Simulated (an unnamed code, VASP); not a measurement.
# Cross-check of W36N (N/W(110)) between VASP and the unnamed code, part 2 of 2

Aim: how closely do two programs agree when they are given the same cell, functional and k mesh? Of the first pair: The structure shown is the start of the unnamed-code relaxation below; VASP solves that cell, so the two are compared at the walk's first step.

VASP 6.6.1 and the unnamed code.

So far. Step 4 (Differences): The forces differ by 79 meV/Å r.m.s., which is 11.7 % of the r.m.s. force of 0.679 eV/Å (both taken over all components). Where the cell holds vacuum, a pressure given here is an average over it and none of the material. Step 5 (unnamed code: relaxation, PBE): This is the run of step 2 again, met here at its other cell.

### 6. VASP: single point, PBE, relaxed atoms in a fixed cell, pair 2

Level of this step: PBE, no spin polarisation; plane waves and PAW (W, N) (VASP).

The same cell, functional, mesh and smearing now go to VASP, with its own data sets.

INCAR

```
SYSTEM = W36N
PREC = Accurate
ENCUT = 520
EDIFF = 1E-06
NELM = 120
ISMEAR = -1
SIGMA = 0.1
LREAL = Auto
ALGO = Normal
GGA = PE
NBANDS = 136
LASPH = .TRUE.
LORBIT = 11
LWAVE = .FALSE.
LCHARG = .FALSE.
ISIF = 2
LDIPOL = .TRUE.
IDIPOL = 3
DIPOL = 0.5 0.5 0.47
LVHAR = .TRUE.
GGA_COMPAT = .FALSE.
NELMDL = -8
KPAR = 4
```

POSCAR

```
W36N
1.0
    6.7033722855     -4.7400000000      0.0000000000
    6.7033722855      4.7400000000      0.0000000000
    0.0000000000      0.0000000000     26.5566077499
W N
36 1
Direct
    0.0000000000      0.0000000000      0.3388987059
    0.1666666667      0.1666666667      0.4230381205
    0.0009198245      0.0009198245      0.5087123155
    0.1657300204      0.1657300204      0.5927916017
    0.0000000000      0.3333333333      0.3388987059
    0.1666666667      0.5000000000      0.4230381205
    0.0004858660      0.3343095826      0.5087642354
    0.1665025584      0.5009832980      0.5931721253
    0.0000000000      0.6666666667      0.3388987059
    0.1666666667      0.8333333333      0.4230381205
    0.9987504023      0.6687828573      0.5078379145
    0.1672856318      0.8347426819      0.5912251349
    0.3333333333      0.0000000000      0.3388987059
    0.5000000000      0.1666666667      0.4230381205
    0.3343095826      0.0004858660      0.5087642354
    0.5009832980      0.1665025584      0.5931721253
    0.3333333333      0.3333333333      0.3388987059
    0.5000000000      0.5000000000      0.4230381205
    0.3334922330      0.3334922330      0.5085513915
    0.5034738456      0.5034738456      0.5915116954
    0.3333333333      0.6666666667      0.3388987059
    0.5000000000      0.8333333333      0.4230381205
    0.3321316166      0.6668669284      0.5088386737
    0.5000253681      0.8329892881      0.5903088752
    0.6666666667      0.0000000000      0.3388987059
    0.8333333333      0.1666666667      0.4230381205
    0.6687828573      0.9987504023      0.5078379145
    0.8347426819      0.1672856318      0.5912251349
    0.6666666667      0.3333333333      0.3388987059
    0.8333333333      0.5000000000      0.4230381205
    0.6668669284      0.3321316166      0.5088386737
    0.8329892881      0.5000253681      0.5903088752
    0.6666666667      0.6666666667      0.3388987059
    0.8333333333      0.8333333333      0.4230381205
    0.6662015381      0.6662015381      0.5085434390
    0.8345919966      0.8345919966      0.5902995485
    0.3040031079      0.3040031079      0.6351092830
```

KPOINTS

```
Automatic mesh
0
Gamma
4 4 1
0 0 0
```

The projector-augmented-wave data sets are W and N (PBE family, release 64).

Launch:

```console
mpirun -np 4 vasp_std
```

The log of the run:

```text
[... set-up lines as in an earlier step ...]
 entering main loop
       N       E                     dE             d eps       ncg     rms          rms(c)
DAV:   1     0.125678263224E+04    0.12568E+04   -0.80725E+04  1904   0.128E+03
DAV:   2    -0.284703217945E+03   -0.15415E+04   -0.14752E+04  2792   0.272E+02
DAV:   3    -0.467378898863E+03   -0.18268E+03   -0.17680E+03  2288   0.918E+01
DAV:   4    -0.482606948871E+03   -0.15228E+02   -0.14927E+02  3152   0.217E+01
[...]
DAV:  40    -0.453147739697E+03   -0.31039E-05   -0.31105E-07  1232   0.130E-03    0.238E-03
DAV:  41    -0.453147742474E+03   -0.27766E-05   -0.28251E-07  1232   0.909E-04    0.101E-03
DAV:  42    -0.453147743404E+03   -0.93039E-06   -0.14224E-07  1192   0.732E-04
   1 F= -.45314774E+03 E0= -.45272163E+03  d E =-.852230E+00
```

Hardware: 4 MPI ranks of Intel Xeon Platinum 8559C (Emerald Rapids), shared host.

Parts of OUTCAR (step 6):

```text
  Total      -27.6426170    -39.8962624    -17.4849371      0.0000000      0.0000000     -0.0518392
  in kB      -26.2431198    -37.8763846    -16.5997054      0.0000000      0.0000000     -0.0492147
  external PRESSURE =     -26.9064033 kB  Pullay stress =       0.0000000 kB

 POSITION                                       TOTAL-FORCE (eV/Angst)
 -----------------------------------------------------------------------------------
      0.00000      0.00000      9.00000        -0.037056     -0.000000      0.604936
      2.23446      0.00000     11.23446         0.027750     -0.000000     -0.315891
      0.01233      0.00000     13.50967         0.006935     -0.000000      0.075218
      2.22190      0.00000     15.74253        -0.063518     -0.000000     -0.178770
      2.23446      1.58000      9.00000         0.038772     -0.064003      0.517404
      4.46891      1.58000     11.23446         0.010956      0.066609     -0.499630
      2.24426      1.58232     13.51105         0.002966      0.012898      0.067122
      4.47441      1.58544     15.75264         0.013884      0.122696     -0.223860
      4.46891      3.16000      9.00000        -0.005598     -0.080309      0.525301
      6.70337      3.16000     11.23446         0.080866     -0.002314     -0.446157
     11.17810     -1.56405     13.48645         0.005177      0.030714      0.035654
      6.71697      3.16375     15.70093         0.012348      0.014246     -0.202150
      2.23446     -1.58000      9.00000         0.038772      0.064003      0.517404
      4.46891     -1.58000     11.23446         0.010956     -0.066609     -0.499630
[...]
-----------------------------------------------------------------------------------
    total drift:                                0.008828     -0.000000     -0.005440

  FREE ENERGIE OF THE ION-ELECTRON SYSTEM (eV)
  ---------------------------------------------------
  free  energy   TOTEN  =      -453.1477434041 eV

  energy  without entropy=     -452.2955129570  energy(sigma->0) =     -452.72162818

[... 1 part as in an earlier step ...]

[... 1 further part left out ...]
[key lines of the parts left out:]
E-fermi :  -0.5054
```

### 7. Differences

What differs besides the data sets and the points named for the pairs above, as far as they apply: the data sets hold 509 valence electrons in the unnamed code (on its default PAW (the set named soft_2) files) and 221 in VASP. Total energies have different zeros and are not compared.

Both answers:

| quantity | unnamed code | VASP | difference |
| --- | --- | --- | --- |
| work function, lower of the two faces (eV) | 4.90 | 4.91 | -0.02 |
| work function, higher of the two faces (eV) | 4.92 | 4.94 | -0.02 |

Forces on 10 of the 37 atoms, those with the largest forces and the largest differences (eV/Å; atoms numbered as in POSCAR):

| atom | unnamed code x, y, z | VASP x, y, z |
| --- | --- | --- |
| W1 | -0.037, 0.000, 0.432 | -0.037, 0.000, 0.605 |
| W5 | 0.039, -0.064, 0.340 | 0.039, -0.064, 0.517 |
| W8 | -0.010, -0.002, 0.004 | 0.014, 0.123, -0.224 |
| W9 | -0.004, -0.079, 0.351 | -0.006, -0.080, 0.525 |
| W13 | 0.039, 0.064, 0.340 | 0.039, 0.064, 0.517 |
| W16 | -0.010, 0.002, 0.004 | 0.014, -0.123, -0.224 |
| W17 | 0.002, 0.000, 0.374 | 0.002, 0.000, 0.551 |
| W25 | -0.004, 0.079, 0.351 | -0.006, 0.080, 0.525 |
| W32 | 0.005, 0.002, -0.001 | -0.020, 0.009, -0.213 |
| W33 | 0.024, 0.000, 0.428 | 0.025, 0.000, 0.605 |

The forces differ by 85 meV/Å r.m.s., which is 40.7 % of the r.m.s. force of 0.207 eV/Å (both taken over all components). Where the cell holds vacuum, a pressure given here is an average over it and none of the material.

### 8. Summary of results

```json
{
 "r.m.s. force difference (single point, PBE, start cell, pair 1)": "12 % of the r.m.s. force",
 "r.m.s. force difference (single point, PBE, relaxed atoms in a fixed cell, pair 2)": "41 % of the r.m.s. force"
}
```

What this shows: The r.m.s. force difference is 41 % of the r.m.s. force (single point, PBE, relaxed atoms in a fixed cell, pair 2), beyond the 3 % picked in this series as the mark of a large difference. The data sets hold unlike numbers of valence electrons (509 in the unnamed code and 221 in VASP), so part of the differences may come from the potentials. What causes the difference of the single point, PBE, start cell, pair 1 pair stays open here. What causes the difference of the single point, PBE, relaxed atoms in a fixed cell, pair 2 pair stays open here. How closely two codes agree says nothing of how well the functional describes the real material.

[Lines on the potential files, build, host, timing and source positions are cut from VASP's logs without a mark.]

[Logs are printed without paths, hosts, clocks, repeated set-up lines and the standing remarks that a program may print on its own settings, such as how far it seeks lower states.]

[Hosts, paths, dates, database ids (printed as entryN), source tags and the programs' standing remarks are cut or masked in the printed files.]

[VASP runs that did not converge can be left out without a line of their own.]
